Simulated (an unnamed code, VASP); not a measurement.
## Cross-check of Sn between VASP and the unnamed code

One calculation is typed for both programs; each brings its own data sets. How far apart do they land? The cell is taken from a series of runs on this material, whose earlier steps may have relaxed, scaled, displaced or heated it; both programs get it as it stands.

Main program and level: unnamed code; plane waves, with VASP 6.6.1 beside it; LDA.

## (1) Starting point

Symmetry: Fd-3m, No. 227, cubic system. Conventional cell: a = 6.474 Å, b = 6.474 Å, c = 6.474 Å, α = 90.00°, β = 90.00°, γ = 90.00°. Nearest to Sn lie 4 Sn at 2.80 Å.

## (2) VASP: zone-centre phonons, LDA

Second derivatives magnify differences that forces hide, and they need a tight electronic threshold.

Lines of VASP's logs that name or quote its potential files are left out.

INCAR reads:

```
SYSTEM = Sn
PREC = Accurate
ENCUT = 500
EDIFF = 1E-08
NELM = 120
ISMEAR = 0
SIGMA = 0.02
LREAL = .FALSE.
ALGO = Normal
GGA = CA
NBANDS = 69
LORBIT = 11
LWAVE = .FALSE.
LCHARG = .FALSE.
ISIF = 2
ISYM = 2
IBRION = 8
LASPH = .TRUE.
GGA_COMPAT = .FALSE.
KPAR = 2
```

POSCAR reads:

```
Sn
1.0
    6.4741428420      0.0000000000      0.0000000000
    0.0000000000      6.4741428420      0.0000000000
    0.0000000000      0.0000000000      6.4741428420
Sn
8
Direct
    0.0000000000      0.0000000000      0.0000000000
    0.5000000000      0.5000000000      0.0000000000
    0.5000000000      0.0000000000      0.5000000000
    0.0000000000      0.5000000000      0.5000000000
    0.2500000000      0.2500000000      0.2500000000
    0.7500000000      0.7500000000      0.2500000000
    0.7500000000      0.2500000000      0.7500000000
    0.2500000000      0.7500000000      0.7500000000
```

KPOINTS reads:

```
Points of the shifted mesh
216
Reciprocal
 0.0833333333  0.0833333333  0.0833333333 1
 0.0833333333  0.0833333333  0.2500000000 1
 0.0833333333  0.0833333333  0.4166666667 1
 0.0833333333  0.0833333333  0.5833333333 1
 0.0833333333  0.0833333333  0.7500000000 1
 0.0833333333  0.0833333333  0.9166666667 1
 0.0833333333  0.2500000000  0.0833333333 1
 0.0833333333  0.2500000000  0.2500000000 1
 0.0833333333  0.2500000000  0.4166666667 1
 0.0833333333  0.2500000000  0.5833333333 1
 0.0833333333  0.2500000000  0.7500000000 1
 0.0833333333  0.2500000000  0.9166666667 1
 0.0833333333  0.4166666667  0.0833333333 1
 0.0833333333  0.4166666667  0.2500000000 1
 0.0833333333  0.4166666667  0.4166666667 1
 0.0833333333  0.4166666667  0.5833333333 1
 0.0833333333  0.4166666667  0.7500000000 1
 0.0833333333  0.4166666667  0.9166666667 1
 0.0833333333  0.5833333333  0.0833333333 1
 0.0833333333  0.5833333333  0.2500000000 1
 0.0833333333  0.5833333333  0.4166666667 1
 0.0833333333  0.5833333333  0.5833333333 1
 0.0833333333  0.5833333333  0.7500000000 1
 0.0833333333  0.5833333333  0.9166666667 1
 0.0833333333  0.7500000000  0.0833333333 1
 0.0833333333  0.7500000000  0.2500000000 1
 0.0833333333  0.7500000000  0.4166666667 1
 0.0833333333  0.7500000000  0.5833333333 1
 0.0833333333  0.7500000000  0.7500000000 1
 0.0833333333  0.7500000000  0.9166666667 1
 0.0833333333  0.9166666667  0.0833333333 1
 0.0833333333  0.9166666667  0.2500000000 1
 0.0833333333  0.9166666667  0.4166666667 1
 0.0833333333  0.9166666667  0.5833333333 1
 0.0833333333  0.9166666667  0.7500000000 1
 0.0833333333  0.9166666667  0.9166666667 1
 0.2500000000  0.0833333333  0.0833333333 1
 0.2500000000  0.0833333333  0.2500000000 1
 0.2500000000  0.0833333333  0.4166666667 1
 0.2500000000  0.0833333333  0.5833333333 1
 0.2500000000  0.0833333333  0.7500000000 1
 0.2500000000  0.0833333333  0.9166666667 1
 0.2500000000  0.2500000000  0.0833333333 1
 0.2500000000  0.2500000000  0.2500000000 1
 0.2500000000  0.2500000000  0.4166666667 1
 0.2500000000  0.2500000000  0.5833333333 1
 0.2500000000  0.2500000000  0.7500000000 1
 0.2500000000  0.2500000000  0.9166666667 1
 0.2500000000  0.4166666667  0.0833333333 1
 0.2500000000  0.4166666667  0.2500000000 1
 0.2500000000  0.4166666667  0.4166666667 1
 0.2500000000  0.4166666667  0.5833333333 1
 0.2500000000  0.4166666667  0.7500000000 1
 0.2500000000  0.4166666667  0.9166666667 1
 0.2500000000  0.5833333333  0.0833333333 1
 0.2500000000  0.5833333333  0.2500000000 1
 0.2500000000  0.5833333333  0.4166666667 1
 0.2500000000  0.5833333333  0.5833333333 1
 0.2500000000  0.5833333333  0.7500000000 1
 0.2500000000  0.5833333333  0.9166666667 1
 0.2500000000  0.7500000000  0.0833333333 1
 0.2500000000  0.7500000000  0.2500000000 1
 0.2500000000  0.7500000000  0.4166666667 1
 0.2500000000  0.7500000000  0.5833333333 1
 0.2500000000  0.7500000000  0.7500000000 1
 0.2500000000  0.7500000000  0.9166666667 1
 0.2500000000  0.9166666667  0.0833333333 1
 0.2500000000  0.9166666667  0.2500000000 1
 0.2500000000  0.9166666667  0.4166666667 1
 0.2500000000  0.9166666667  0.5833333333 1
 0.2500000000  0.9166666667  0.7500000000 1
 0.2500000000  0.9166666667  0.9166666667 1
 0.4166666667  0.0833333333  0.0833333333 1
 0.4166666667  0.0833333333  0.2500000000 1
 0.4166666667  0.0833333333  0.4166666667 1
 0.4166666667  0.0833333333  0.5833333333 1
 0.4166666667  0.0833333333  0.7500000000 1
 0.4166666667  0.0833333333  0.9166666667 1
 0.4166666667  0.2500000000  0.0833333333 1
 0.4166666667  0.2500000000  0.2500000000 1
 0.4166666667  0.2500000000  0.4166666667 1
 0.4166666667  0.2500000000  0.5833333333 1
 0.4166666667  0.2500000000  0.7500000000 1
 0.4166666667  0.2500000000  0.9166666667 1
 0.4166666667  0.4166666667  0.0833333333 1
 0.4166666667  0.4166666667  0.2500000000 1
 0.4166666667  0.4166666667  0.4166666667 1
 0.4166666667  0.4166666667  0.5833333333 1
 0.4166666667  0.4166666667  0.7500000000 1
 0.4166666667  0.4166666667  0.9166666667 1
 0.4166666667  0.5833333333  0.0833333333 1
 0.4166666667  0.5833333333  0.2500000000 1
 0.4166666667  0.5833333333  0.4166666667 1
 0.4166666667  0.5833333333  0.5833333333 1
 0.4166666667  0.5833333333  0.7500000000 1
 0.4166666667  0.5833333333  0.9166666667 1
 0.4166666667  0.7500000000  0.0833333333 1
 0.4166666667  0.7500000000  0.2500000000 1
 0.4166666667  0.7500000000  0.4166666667 1
 0.4166666667  0.7500000000  0.5833333333 1
 0.4166666667  0.7500000000  0.7500000000 1
 0.4166666667  0.7500000000  0.9166666667 1
 0.4166666667  0.9166666667  0.0833333333 1
 0.4166666667  0.9166666667  0.2500000000 1
 0.4166666667  0.9166666667  0.4166666667 1
 0.4166666667  0.9166666667  0.5833333333 1
 0.4166666667  0.9166666667  0.7500000000 1
 0.4166666667  0.9166666667  0.9166666667 1
 0.5833333333  0.0833333333  0.0833333333 1
 0.5833333333  0.0833333333  0.2500000000 1
 0.5833333333  0.0833333333  0.4166666667 1
 0.5833333333  0.0833333333  0.5833333333 1
 0.5833333333  0.0833333333  0.7500000000 1
 0.5833333333  0.0833333333  0.9166666667 1
 0.5833333333  0.2500000000  0.0833333333 1
 0.5833333333  0.2500000000  0.2500000000 1
 0.5833333333  0.2500000000  0.4166666667 1
 0.5833333333  0.2500000000  0.5833333333 1
 0.5833333333  0.2500000000  0.7500000000 1
 0.5833333333  0.2500000000  0.9166666667 1
 0.5833333333  0.4166666667  0.0833333333 1
 0.5833333333  0.4166666667  0.2500000000 1
 0.5833333333  0.4166666667  0.4166666667 1
 0.5833333333  0.4166666667  0.5833333333 1
 0.5833333333  0.4166666667  0.7500000000 1
 0.5833333333  0.4166666667  0.9166666667 1
 0.5833333333  0.5833333333  0.0833333333 1
 0.5833333333  0.5833333333  0.2500000000 1
 0.5833333333  0.5833333333  0.4166666667 1
 0.5833333333  0.5833333333  0.5833333333 1
 0.5833333333  0.5833333333  0.7500000000 1
 0.5833333333  0.5833333333  0.9166666667 1
 0.5833333333  0.7500000000  0.0833333333 1
 0.5833333333  0.7500000000  0.2500000000 1
 0.5833333333  0.7500000000  0.4166666667 1
 0.5833333333  0.7500000000  0.5833333333 1
 0.5833333333  0.7500000000  0.7500000000 1
 0.5833333333  0.7500000000  0.9166666667 1
 0.5833333333  0.9166666667  0.0833333333 1
 0.5833333333  0.9166666667  0.2500000000 1
 0.5833333333  0.9166666667  0.4166666667 1
 0.5833333333  0.9166666667  0.5833333333 1
 0.5833333333  0.9166666667  0.7500000000 1
 0.5833333333  0.9166666667  0.9166666667 1
 0.7500000000  0.0833333333  0.0833333333 1
 0.7500000000  0.0833333333  0.2500000000 1
 0.7500000000  0.0833333333  0.4166666667 1
 0.7500000000  0.0833333333  0.5833333333 1
 0.7500000000  0.0833333333  0.7500000000 1
 0.7500000000  0.0833333333  0.9166666667 1
 0.7500000000  0.2500000000  0.0833333333 1
 0.7500000000  0.2500000000  0.2500000000 1
 0.7500000000  0.2500000000  0.4166666667 1
 0.7500000000  0.2500000000  0.5833333333 1
 0.7500000000  0.2500000000  0.7500000000 1
 0.7500000000  0.2500000000  0.9166666667 1
 0.7500000000  0.4166666667  0.0833333333 1
 0.7500000000  0.4166666667  0.2500000000 1
 0.7500000000  0.4166666667  0.4166666667 1
 0.7500000000  0.4166666667  0.5833333333 1
 0.7500000000  0.4166666667  0.7500000000 1
 0.7500000000  0.4166666667  0.9166666667 1
 0.7500000000  0.5833333333  0.0833333333 1
 0.7500000000  0.5833333333  0.2500000000 1
 0.7500000000  0.5833333333  0.4166666667 1
 0.7500000000  0.5833333333  0.5833333333 1
 0.7500000000  0.5833333333  0.7500000000 1
 0.7500000000  0.5833333333  0.9166666667 1
 0.7500000000  0.7500000000  0.0833333333 1
 0.7500000000  0.7500000000  0.2500000000 1
 0.7500000000  0.7500000000  0.4166666667 1
 0.7500000000  0.7500000000  0.5833333333 1
 0.7500000000  0.7500000000  0.7500000000 1
 0.7500000000  0.7500000000  0.9166666667 1
 0.7500000000  0.9166666667  0.0833333333 1
 0.7500000000  0.9166666667  0.2500000000 1
 0.7500000000  0.9166666667  0.4166666667 1
 0.7500000000  0.9166666667  0.5833333333 1
 0.7500000000  0.9166666667  0.7500000000 1
 0.7500000000  0.9166666667  0.9166666667 1
 0.9166666667  0.0833333333  0.0833333333 1
 0.9166666667  0.0833333333  0.2500000000 1
 0.9166666667  0.0833333333  0.4166666667 1
 0.9166666667  0.0833333333  0.5833333333 1
 0.9166666667  0.0833333333  0.7500000000 1
 0.9166666667  0.0833333333  0.9166666667 1
 0.9166666667  0.2500000000  0.0833333333 1
 0.9166666667  0.2500000000  0.2500000000 1
 0.9166666667  0.2500000000  0.4166666667 1
 0.9166666667  0.2500000000  0.5833333333 1
 0.9166666667  0.2500000000  0.7500000000 1
 0.9166666667  0.2500000000  0.9166666667 1
 0.9166666667  0.4166666667  0.0833333333 1
 0.9166666667  0.4166666667  0.2500000000 1
 0.9166666667  0.4166666667  0.4166666667 1
 0.9166666667  0.4166666667  0.5833333333 1
 0.9166666667  0.4166666667  0.7500000000 1
 0.9166666667  0.4166666667  0.9166666667 1
 0.9166666667  0.5833333333  0.0833333333 1
 0.9166666667  0.5833333333  0.2500000000 1
 0.9166666667  0.5833333333  0.4166666667 1
 0.9166666667  0.5833333333  0.5833333333 1
 0.9166666667  0.5833333333  0.7500000000 1
 0.9166666667  0.5833333333  0.9166666667 1
 0.9166666667  0.7500000000  0.0833333333 1
 0.9166666667  0.7500000000  0.2500000000 1
 0.9166666667  0.7500000000  0.4166666667 1
 0.9166666667  0.7500000000  0.5833333333 1
 0.9166666667  0.7500000000  0.7500000000 1
 0.9166666667  0.7500000000  0.9166666667 1
 0.9166666667  0.9166666667  0.0833333333 1
 0.9166666667  0.9166666667  0.2500000000 1
 0.9166666667  0.9166666667  0.4166666667 1
 0.9166666667  0.9166666667  0.5833333333 1
 0.9166666667  0.9166666667  0.7500000000 1
 0.9166666667  0.9166666667  0.9166666667 1
```

The projector-augmented-wave data sets are Sn_d (LDA family, release 64).

Command:

```sh
> mpirun -np 2 vasp_std
```

Numbers of over 12 decimals in the logs are rounded to 6 here.

The log of the run:

```text
[banner, memory and clock lines left out]
running    2 mpi-ranks, on    1 nodes
 distrk:  each k-point on    1 cores,    2 groups
 distr:  one band on    1 cores,    1 groups

 POSCAR found type information on POSCAR Sn
 POSCAR found :  1 types and       8 ions
 LDA part: xc-table for (Slater(with rela. corr.)+CA(PZ))
 , standard interpolation
 POSCAR, INCAR and KPOINTS ok, starting setup
 FFT: planning ... GRIDC
 FFT: planning ... GRID_SOFT
 FFT: planning ... GRID
 WAVECAR not read
 entering main loop
       N       E                     dE             d eps       ncg     rms          rms(c)
DAV:   1     0.131197175045E+04    0.13120E+04   -0.52854E+04 31379   0.234E+03
DAV:   2     0.197684569738E+03   -0.11143E+04   -0.10886E+04 29808   0.668E+02
DAV:   3    -0.200849382918E+02   -0.21777E+03   -0.20969E+03 32107   0.234E+02
DAV:   4    -0.357643364351E+02   -0.15679E+02   -0.15460E+02 34170   0.691E+01
DAV:   5    -0.362637280781E+02   -0.49939E+00   -0.49850E+00 37311   0.126E+01    0.688E+00
DAV:   6    -0.359344088720E+02    0.32932E+00   -0.35941E-01 41089   0.319E+00    0.375E+00
DAV:   7    -0.357629553304E+02    0.17145E+00   -0.24595E-01 32357   0.264E+00    0.311E-01
DAV:   8    -0.357652330419E+02   -0.22777E-02   -0.25576E-02 37738   0.893E-01    0.164E-01
DAV:   9    -0.357656166323E+02   -0.38359E-03   -0.10953E-03 35978   0.217E-01    0.491E-02
DAV:  10    -0.357656328912E+02   -0.16259E-04   -0.15665E-04 36297   0.108E-01    0.229E-02
DAV:  11    -0.357656390503E+02   -0.61592E-05   -0.10830E-05 41887   0.173E-02    0.523E-03
DAV:  12    -0.357656389280E+02    0.12237E-06   -0.13388E-06 39484   0.390E-03    0.114E-03
DAV:  13    -0.357656389330E+02   -0.50477E-08   -0.69590E-08 28796   0.149E-03
   1 F= -.35765639E+02 E0= -.35765132E+02  d E =-.101335E-02
 Linear response reoptimize wavefunctions to high precision
DAV:   1    -0.357656389337E+02   -0.66211E-09   -0.37128E-09 18840   0.388E-04
DAV:   2    -0.357656389339E+02   -0.18554E-09   -0.10984E-09 18124   0.247E-04
DAV:   3    -0.357656389339E+02   -0.54570E-10   -0.43735E-10 18089   0.173E-04
 Linear response DOF=           1
 Linear response progress:
  Degree of freedom:   1/  1
       N       E                     dE             d eps       ncg     rms          rms(c)
RMM:   1    -0.221217529137E+00   -0.22122E+00    0.61799E-01 38772   0.596E+00
RMM:   2    -0.227775221429E+00   -0.65577E-02   -0.22629E-02 51274   0.724E-01    0.733E-02
RMM:   3    -0.228079724911E+00   -0.30450E-03   -0.18966E-03 53571   0.201E-01    0.330E-02
RMM:   4    -0.228079017013E+00    0.70790E-06   -0.19836E-04 54218   0.640E-02    0.155E-02
RMM:   5    -0.228095842824E+00   -0.16826E-04   -0.29284E-05 52698   0.209E-02    0.415E-03
RMM:   6    -0.228093325071E+00    0.25178E-05   -0.87507E-06 55320   0.744E-03    0.191E-03
RMM:   7    -0.228089439714E+00    0.38854E-05   -0.46120E-06 50722   0.250E-03    0.405E-04
RMM:   8    -0.228087118787E+00    0.23209E-05   -0.72682E-07 55959   0.108E-03    0.158E-04
RMM:   9    -0.228086053099E+00    0.10657E-05   -0.52799E-07 49464   0.479E-04    0.634E-05
RMM:  10    -0.228085766690E+00    0.28641E-06   -0.15098E-07 57712   0.259E-04    0.308E-05
RMM:  11    -0.228085672131E+00    0.94559E-07   -0.36117E-08 51846   0.176E-04    0.114E-05
RMM:  12    -0.228085667757E+00    0.43741E-08    0.58268E-08 58031   0.131E-04    0.348E-06
 first order change of Fermi-energy  -0.18106E-07
 force on displaced ion       1 direction 1 :  -7.330   0.000  -0.000
 Linear response finished
```

(Continued in part 2 of 2.)

[Lines on the potential files, build, host, timing and source positions are cut from VASP's logs without a mark.]

[Logs are printed without paths, hosts, clocks, repeated set-up lines and the standing remarks that a program may print on its own settings, such as how far it seeks lower states.]

[Hosts, paths, dates, database ids (printed as entryN), source tags and the programs' standing remarks are cut or masked in the printed files.]

[VASP runs that did not converge can be left out without a line of their own.]
